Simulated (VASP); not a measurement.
# YS (Pm-3m) in VASP: notebook, part 2 of 2

VASP 6.6.1. Earlier steps stand in the parts before.

### 3 Single point, r2SCAN

This run uses another cell than the first one, of 16.12 Å³/atom.

File POSCAR:

```
YS
1.0
    3.1828540028      0.0000000000      0.0000000000
    0.0000000000      3.1828540028      0.0000000000
    0.0000000000      0.0000000000      3.1828540028
Y S
1 1
Direct
    0.0000000000      0.0000000000      0.0000000000
    0.5000000000      0.5000000000      0.5000000000
```

File INCAR.step1:

```
PREC = Accurate ; ENCUT = 520
ISMEAR = 0 ; SIGMA = 0.05
LREAL = F ; LASPH = T
NELM = 100 ; NBANDS = 16
GGA = PE ; ALGO = Normal
EDIFF = 1E-4 ; LWAVE = T
LCHARG = F
```

File INCAR.step2:

```
PREC = Accurate ; ENCUT = 520
EDIFF = 1E-6 ; ISMEAR = 0
SIGMA = 0.05 ; LREAL = F
LASPH = T ; NELM = 100
ALGO = Normal ; ISIF = 2
LWAVE = F ; LCHARG = T
METAGGA = R2SCAN ; LMIXTAU = T
LELF = T ; LVHAR = T
NBANDS = 16 ; ISTART = 1
```

File KPOINTS:

```
regular mesh
0
Gamma
  6 6 6
```

Potentials or basis: VASP PAW PBE potentials, release 64 (Y_sv, S).

Launch:

```sh
> cat potpaw_PBE.64/Y_sv/POTCAR potpaw_PBE.64/S/POTCAR > POTCAR
> cp INCAR.step1 INCAR
> mpirun -np 1 vasp_std > vasp.out
> cp INCAR.step2 INCAR
> mpirun -np 1 vasp_std > vasp.out
```

Run time: 19 s. Hardware: 1 thread of Intel Xeon 6975P-C (Granite Rapids), shared host; peak memory 0.15 GiB.

The run converged. Its results:

* Free energy: -31.4312 eV
* Pressure: 30.0 GPa
* Band gap on the k mesh: zero (an odd number of electrons rules out a gap without spin polarisation)

Levels at points of the mesh, in eV from the Fermi level:
| k point | band 7 | band 8 | band 9 | band 10 | band 11 | band 12 |
| --- | --- | --- | --- | --- | --- | --- |
| (0.00, 0.00, 0.00) | -2.92 | -2.92 | -2.37 | -2.37 | 4.46 | 4.46 |
| (0.50, 0.00, 0.00) | -4.00 | -4.00 | -0.67 | 4.23 | 5.39 | 5.51 |
| (0.50, 0.50, 0.00) | -5.99 | -2.27 | -1.48 | 1.54 | 1.54 | 2.26 |
| (0.50, 0.50, 0.50) | -7.89 | -7.89 | 4.93 | 4.93 | 4.93 | 7.48 |

Caveat: the cell stands under pressure; the PAW data sets were made with another functional, which shifts forces and pressure a little.

### 4 Single point, r2SCAN

This run uses another cell than the first one, of 17.51 Å³/atom.

File POSCAR:

```
YS
1.0
    3.2716317684      0.0000000000      0.0000000000
    0.0000000000      3.2716317684      0.0000000000
    0.0000000000      0.0000000000      3.2716317684
Y S
1 1
Direct
    0.0000000000      0.0000000000      0.0000000000
    0.5000000000      0.5000000000      0.5000000000
```

File INCAR.step1:

```
PREC = Accurate ; ENCUT = 520
ISMEAR = 0 ; SIGMA = 0.05
LREAL = False ; LASPH = True
NELM = 60 ; NBANDS = 16
GGA = PE ; ALGO = Normal
EDIFF = 1E-4 ; LWAVE = True
LCHARG = False
```

File INCAR.step2:

```
PREC = Accurate ; ENCUT = 520
EDIFF = 1E-6 ; ISMEAR = 0
SIGMA = 0.05 ; LREAL = False
LASPH = True ; NELM = 60
ALGO = Normal ; ISIF = 2
LWAVE = False ; LCHARG = False
METAGGA = R2SCAN ; LMIXTAU = True
NBANDS = 16 ; ISTART = 1
```

KPOINTS is that of step 3.

Launch:

```sh
> cat potpaw_PBE.64/Y_sv/POTCAR potpaw_PBE.64/S/POTCAR > POTCAR
> cp INCAR.step1 INCAR
> mpirun -np 1 vasp_std > vasp.out
> cp INCAR.step2 INCAR
> mpirun -np 1 vasp_std > vasp.out
```

Wall time 22 s (1 thread of Intel Xeon 6975P-C (Granite Rapids), shared host); peak memory 0.16 GiB.

The run converged. Its results:

```yaml
Free_energy: -31.8123 eV
Pressure: 14.9 GPa
Band_gap_on_the_k_mesh: zero (an odd number of electrons rules out a gap without spin polarisation)
```

Levels at points of the mesh, in eV from the Fermi level:
```
           k point  band 7  band 8  band 9  band 10  band 11  band 12
(0.00, 0.00, 0.00)   -2.97   -2.97   -2.04    -2.04     3.64     4.21
(0.50, 0.00, 0.00)   -3.84   -3.84   -0.53     4.46     4.88     5.10
(0.50, 0.50, 0.00)   -5.85   -2.31   -1.37     1.60     1.60     2.00
(0.50, 0.50, 0.50)   -7.36   -7.36    4.47     4.47     4.47     6.82
```

Caveat: the cell stands under pressure; the PAW data sets were made with another functional, which shifts forces and pressure a little.

### 5 Single point, r2SCAN

This run uses another cell than the first one, of 19.75 Å³/atom.

File POSCAR:

```
YS
1.0
    3.4057113731      0.0000000000      0.0000000000
    0.0000000000      3.4057113731      0.0000000000
    0.0000000000      0.0000000000      3.4057113731
Y S
1 1
Direct
    0.0000000000      0.0000000000      0.0000000000
    0.5000000000      0.5000000000      0.5000000000
```

File INCAR.step1:

```
PREC = Accurate ; ENCUT = 520
ISMEAR = 0 ; SIGMA = 0.05
LREAL = F ; LASPH = T
NELM = 80 ; NBANDS = 16
GGA = PE ; ALGO = Normal
EDIFF = 1E-4 ; LWAVE = T
LCHARG = F
```

File INCAR.step2:

```
PREC = Accurate ; ENCUT = 520
EDIFF = 1E-7 ; ISMEAR = 0
SIGMA = 0.05 ; LREAL = F
LASPH = T ; NELM = 80
ALGO = Normal ; ISIF = 2
LWAVE = F ; LCHARG = F
METAGGA = R2SCAN ; LMIXTAU = T
NBANDS = 16 ; ISTART = 1
```

KPOINTS is that of step 4.

Potentials or basis: VASP PAW PBE potentials, release 64 (Y_sv, S).

Launch:

```sh
> cat potpaw_PBE.64/Y_sv/POTCAR potpaw_PBE.64/S/POTCAR > POTCAR
> cp INCAR.step1 INCAR
> mpirun -np 1 vasp_std > vasp.out
> cp INCAR.step2 INCAR
> mpirun -np 1 vasp_std > vasp.out
```

OUTCAR:

```text
PREC = Accurate
   ENCUT = 520
   EDIFF = 1E-7
   ISMEAR = 0
   LREAL = F
   LASPH = T
   NELM = 80
   ISIF = 2
   METAGGA = R2SCAN
   ISTART = 1

 ion  position               nearest neighbor table
   1  0.000  0.000  0.000-   2 2.95   2 2.95   2 2.95   2 2.95   2 2.95   2 2.95   2 2.95   2 2.95

   2  0.500  0.500  0.500-   1 2.95   1 2.95   1 2.95   1 2.95   1 2.95   1 2.95   1 2.95   1 2.95

  LATTYP: Found a simple cubic cell.
 ALAT       =     3.4057113731

  Lattice vectors:

 A1 = (   3.4057113731,   0.0000000000,   0.0000000000)
 A2 = (   0.0000000000,   3.4057113731,   0.0000000000)
 A3 = (   0.0000000000,   0.0000000000,   3.4057113731)

Analysis of symmetry for initial positions (statically):
=====================================================================
 Subroutine PRICEL returns:
 Original cell was already a primitive cell.

 Routine SETGRP: Setting up the symmetry group for a
 simple cubic supercell.

 Subroutine GETGRP returns: Found 48 space group operations
 (whereof 48 operations were pure point group operations)
[... 157 lines left out ...]

  energy without entropy =      -31.99981954  energy(sigma->0) =      -32.00080105

 E-fermi :   7.1340     XC(G=0): -11.3844

 val. band max:        6.9558306979   @ k =   0.5000   0.1667   0.0000
 cond. band min:       7.1682024099   @ k =   0.5000   0.3333   0.1667
 fundamental gap:      0.2123717120
 Fermi energy:         7.1339989089

 k-point     1 :       0.0000    0.0000    0.0000
  band No.  band energies     occupation
      1     -37.7103      2.00000
      2     -16.8667      2.00000
      3     -16.8667      2.00000
      4     -16.8667      2.00000
      5      -8.5323      2.00000
      6       4.1563      2.00000
[... 357 lines left out ...]
      3     -17.2411      2.00000
      4     -17.2411      2.00000
      5      -6.4375      2.00000
      6       0.4977      2.00000
[... 8 lines left out ...]
     15      13.1514      0.00000
     16      13.1514      0.00000

------------------------ aborting loop because EDIFF is reached ----------------------------------------

  FORCE on cell =-STRESS in cart. coord.  units (eV):
  Direction    XX          YY          ZZ          XY          YZ          ZX
  --------------------------------------------------------------------------------------
  -------------------------------------------------------------------------------------
  Total       -0.0031664     -0.0031664     -0.0031664      0.0000000      0.0000000     -0.0000000
  in kB       -0.1284263     -0.1284263     -0.1284263      0.0000000      0.0000000     -0.0000000
  external PRESSURE =      -0.1284263 kB  Pullay stress =       0.0000000 kB

 VOLUME and BASIS-vectors are now :
 -----------------------------------------------------------------------------
  energy-cutoff  :      520.00
  volume of cell :       39.50
      direct lattice vectors                 reciprocal lattice vectors
     3.405711373  0.000000000  0.000000000     0.293624412  0.000000000  0.000000000
     0.000000000  3.405711373  0.000000000     0.000000000  0.293624412  0.000000000
     0.000000000  0.000000000  3.405711373     0.000000000  0.000000000  0.293624412

 POSITION                                       TOTAL-FORCE (eV/Angst)
 -----------------------------------------------------------------------------------
      0.00000      0.00000      0.00000         0.000000      0.000000      0.000000
      1.70286      1.70286      1.70286         0.000000      0.000000      0.000000
 -----------------------------------------------------------------------------------
    total drift:                               -0.000000      0.000000      0.000000

  FREE ENERGIE OF THE ION-ELECTRON SYSTEM (eV)
  ---------------------------------------------------
  free  energy   TOTEN  =       -32.0017825561 eV

  energy  without entropy=      -31.9998195361  energy(sigma->0) =      -32.00080105
```

It took 33 s on 1 thread of Intel Xeon 6975P-C (Granite Rapids), shared host; peak memory 0.18 GiB.

Results:

```
Free energy            : -32.0018 eV
Pressure               : 0.0 GPa
Band gap on the k mesh : zero (an odd number of electrons rules out a gap without spin polarisation)
```

Caveat: the PAW data sets were made with another functional, which shifts forces and pressure a little.

### 6 Overview

| cell | gap on the mesh (eV) | pressure (GPa) |
| --- | --- | --- |
| a = 3.116 Å, 2 atoms | none | 45.0 |
| a = 3.183 Å, 2 atoms | none | 30.0 |
| a = 3.272 Å, 2 atoms | none | 14.9 |
| a = 3.406 Å, 2 atoms | none | 0.0 |

Alike in all rows: task single point; level r2SCAN; potentials or basis VASP PAW PBE potentials, release 64 (Y_sv, S); no spin polarisation; k mesh 6 × 6 × 6; cutoff (eV) 520; smearing gaussian 0.05 eV.

Caveats: the PAW data sets were made with another functional, which shifts forces and pressure a little; the cell stands under pressure (at least some runs).

Total energies depend on the potentials used, so only differences within one code and one set of settings carry meaning.
